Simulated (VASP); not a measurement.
All values below come from modified Becke-Johnson potential (mBJ) with spin-orbit coupling, VASP's PBE PAW potentials (set 64) (plane waves; VASP 6.6.1).

A VASP calculation is set up with these files.

KPOINTS:
```
Regular mesh
0
G
6 6 4
```

KPOINTS_OPT:
```
k-points along high-symmetry lines
15
Line-mode
Reciprocal
  0.000000   0.000000   0.000000 ! GAMMA
  0.500000   0.500000   0.000000 ! S

  0.000000   0.000000   0.000000 ! GAMMA
  0.000000   0.000000   0.500000 ! Z

  0.000000   0.000000   0.000000 ! GAMMA
  0.500000   0.000000   0.000000 ! X

  0.000000   0.000000   0.000000 ! GAMMA
  0.000000   0.500000   0.000000 ! Y

  0.000000   0.000000   0.000000 ! GAMMA
  0.500000   0.000000   0.500000 ! U

  0.000000   0.000000   0.000000 ! GAMMA
  0.000000   0.500000   0.500000 ! T

  0.500000   0.500000   0.000000 ! S
  0.500000   0.500000   0.500000 ! R

  0.000000   0.000000   0.500000 ! Z
  0.500000   0.500000   0.500000 ! R
```

**POSCAR**
```
ZnSe
1
    4.0273312464     0.0000000000     0.0000000000
    0.0000000000     3.9874566796     0.0000000000
    0.0000000000     0.0000000000     5.6067039262
Zn Se
2 2
Direct
  0.0000000000   0.0000000000   0.0008110341
  0.5000000000   0.5000000000   0.5008110341
  0.5000000000   0.0000000000   0.2491889659
  0.0000000000   0.5000000000   0.7491889659
```

**INCAR**
```
ENCUT = 400   ! plane-wave cut-off (eV)
LMAXMIX = 4
ISMEAR = 0   ! Gaussian
SYSTEM = ZnSe
LCHARG = .FALSE.
GGA_COMPAT = .FALSE.
SIGMA = 0.05
METAGGA = MBJ
EDIFF = 1E-6   ! SCF stop (eV)
LWAVE = .FALSE.
ALGO = Normal
LORBIT = 11   ! lm-projected
ISIF = 0
LMIXTAU = .TRUE.
LASPH = .TRUE.   ! aspherical one-centre terms
LSORBIT = .TRUE.
LREAL = .FALSE.   ! projection in real space or not
PREC = Accurate
NELM = 200   ! most electronic steps
MAGMOM = 0 0 0 0 0 0 0 0 0 0 0 0
```

POTCAR, in this order: Zn Se (PBE.64 set). Program: vasp_ncl.

Output

**OSZICAR**
```
       N       E                     dE             d eps       ncg     rms          rms(c)
DAV:   1     0.701211143523E+03    0.70121E+03   -0.13942E+04  5632   0.155E+03
DAV:   2     0.471955155805E+03   -0.22926E+03   -0.22248E+03  5744   0.359E+02
DAV:   3     0.443707587691E+03   -0.28248E+02   -0.27966E+02  6256   0.133E+02
DAV:   4     0.442676398426E+03   -0.10312E+01   -0.10281E+01  6564   0.246E+01
DAV:   5     0.442666143826E+03   -0.10255E-01   -0.10248E-01  6424   0.254E+00    0.138E+01
DAV:   6     0.442914851940E+03    0.24871E+00   -0.45718E+01  6972   0.135E+02    0.169E+01
DAV:   7     0.444271879475E+03    0.13570E+01   -0.74781E+00  5952   0.262E+01    0.129E+01
DAV:   8     0.445125310855E+03    0.85343E+00   -0.19011E+01  5632   0.342E+01    0.427E+00
DAV:   9     0.441205094062E+03   -0.39202E+01   -0.66745E+01  5800   0.698E+01    0.104E+01
DAV:  10     0.442727363718E+03    0.15223E+01   -0.48709E+00  5824   0.279E+01    0.930E+00
DAV:  11     0.442765620820E+03    0.38257E-01   -0.37570E-02  6480   0.156E+00    0.920E+00
DAV:  12     0.442551414391E+03   -0.21421E+00   -0.22413E-02  5956   0.226E+00    0.998E+00
DAV:  13     0.439901035462E+03   -0.26504E+01   -0.11109E+00  6560   0.153E+01    0.204E+01
DAV:  14     0.445165660292E+03    0.52646E+01   -0.46366E+00  5656   0.134E+01    0.112E+01
DAV:  15     0.446803989628E+03    0.16383E+01   -0.37008E+00  6744   0.135E+01    0.457E+00
DAV:  16     0.446891465983E+03    0.87476E-01   -0.30396E-01  5972   0.629E+00    0.388E+00
DAV:  17     0.446919925803E+03    0.28460E-01   -0.15038E-02  6008   0.807E-01    0.345E+00
DAV:  18     0.447294841121E+03    0.37492E+00   -0.65144E-02  6516   0.185E+00    0.337E+00
```

File OUTCAR:
```


     CMBJ =    1.0000

     CMBJA=   -0.0120

     CMBJB=    1.0230

     CMBJE=    0.5000

    CMBJ =    1.2471

 total charge

# of ion       s       p       d       tot
------------------------------------------
    1        0.445   0.399   9.817  10.661
    2        0.445   0.399   9.817  10.661
    3        1.551   2.733   0.028   4.312
    4        1.551   2.733   0.028   4.312
--------------------------------------------------
tot          3.992   6.264  19.692  29.947

 magnetization (x)

# of ion       s       p       d       tot
------------------------------------------
    1       -0.001   0.000  -0.000  -0.001
    2       -0.001   0.000  -0.000  -0.001
    3        0.000  -0.000  -0.000   0.000
    4        0.000  -0.000  -0.000   0.000
--------------------------------------------------
tot         -0.002   0.001  -0.000  -0.001

 magnetization (y)

# of ion       s       p       d       tot
------------------------------------------
    1       -0.001   0.000  -0.000  -0.001
    2       -0.001   0.000  -0.000  -0.001
    3        0.000  -0.000  -0.000   0.000
    4        0.000  -0.000  -0.000   0.000
--------------------------------------------------
tot         -0.002   0.001  -0.000  -0.001

 magnetization (z)

# of ion       s       p       d       tot
------------------------------------------
    1        0.000   0.000  -0.000   0.000
    2        0.000  -0.000  -0.000  -0.000
    3       -0.000  -0.000   0.000  -0.000
    4       -0.000  -0.000   0.000  -0.000
--------------------------------------------------
tot         -0.000  -0.000  -0.000  -0.000
```
(Selected blocks of OUTCAR.)

File stdout:
```
...

 LDA part: xc-table for (None), standard interpolation
 POSCAR, INCAR and KPOINTS ok, starting setup
 WAVECAR not read
 entering main loop
       N       E                     dE             d eps       ncg     rms          rms(c)
DAV:   1     0.701211143523E+03    0.70121E+03   -0.13942E+04  5632   0.155E+03
DAV:   2     0.471955155805E+03   -0.22926E+03   -0.22248E+03  5744   0.359E+02
DAV:   3     0.443707587691E+03   -0.28248E+02   -0.27966E+02  6256   0.133E+02
DAV:   4     0.442676398426E+03   -0.10312E+01   -0.10281E+01  6564   0.246E+01
DAV:   5     0.442666143826E+03   -0.10255E-01   -0.10248E-01  6424   0.254E+00    0.138E+01
DAV:   6     0.442914851940E+03    0.24871E+00   -0.45718E+01  6972   0.135E+02    0.169E+01
DAV:   7     0.444271879475E+03    0.13570E+01   -0.74781E+00  5952   0.262E+01    0.129E+01
DAV:   8     0.445125310855E+03    0.85343E+00   -0.19011E+01  5632   0.342E+01    0.427E+00
DAV:   9     0.441205094062E+03   -0.39202E+01   -0.66745E+01  5800   0.698E+01    0.104E+01
DAV:  10     0.442727363718E+03    0.15223E+01   -0.48709E+00  5824   0.279E+01    0.930E+00
DAV:  11     0.442765620820E+03    0.38257E-01   -0.37570E-02  6480   0.156E+00    0.920E+00
DAV:  12     0.442551414391E+03   -0.21421E+00   -0.22413E-02  5956   0.226E+00    0.998E+00
DAV:  13     0.439901035462E+03   -0.26504E+01   -0.11109E+00  6560   0.153E+01    0.204E+01
DAV:  14     0.445165660292E+03    0.52646E+01   -0.46366E+00  5656   0.134E+01    0.112E+01
DAV:  15     0.446803989628E+03    0.16383E+01   -0.37008E+00  6744   0.135E+01    0.457E+00
DAV:  16     0.446891465983E+03    0.87476E-01   -0.30396E-01  5972   0.629E+00    0.388E+00
DAV:  17     0.446919925803E+03    0.28460E-01   -0.15038E-02  6008   0.807E-01    0.345E+00
DAV:  18     0.447294841121E+03    0.37492E+00   -0.65144E-02  6516   0.185E+00    0.337E+00

 -----------------------------------------------------------------------------
|                                                                             |
|     EEEEEEE  RRRRRR   RRRRRR   OOOOOOO  RRRRRR      ###     ###     ###     |
|     E        R     R  R     R  O     O  R     R     ###     ###     ###     |
|     E        R     R  R     R  O     O  R     R     ###     ###     ###     |
|     EEEEE    RRRRRR   RRRRRR   O     O  RRRRRR       #       #       #      |
|     E        R   R    R   R    O     O  R   R                               |
|     E        R    R   R    R   O     O  R    R      ###     ###     ###     |
|     EEEEEEE  R     R  R     R  OOOOOOO  R     R     ###     ###     ###     |
|                                                                             |
|     ERROR in subspace rotation PDSYEVX/ PZHEEVX: I2,IFAIL= 1 38             |
|                                                                             |
|       ---->  I REFUSE TO CONTINUE WITH THIS SICK JOB ... BYE!!! <----       |
|                                                                             |
 -----------------------------------------------------------------------------
```

VASP stops with an error: ERROR in subspace rotation PDSYEVX/ PZHEEVX: I2,IFAIL= 1 38 ----> I REFUSE TO CONTINUE WITH THIS SICK JOB ... BYE!!! <----

The run broke off before self-consistency, so the site charges, moments and final CMBJ above are unconverged, and it gives no usable levels. mBJ is a potential without an energy functional, so the energies in the log can't be used as total energies either.

The compound is ZnSe in the zinc blende structure. This is a bulk cell without vacuum, strained in the plane as an epitaxial film would be: +1 % along the first axis and 0 % along the second.
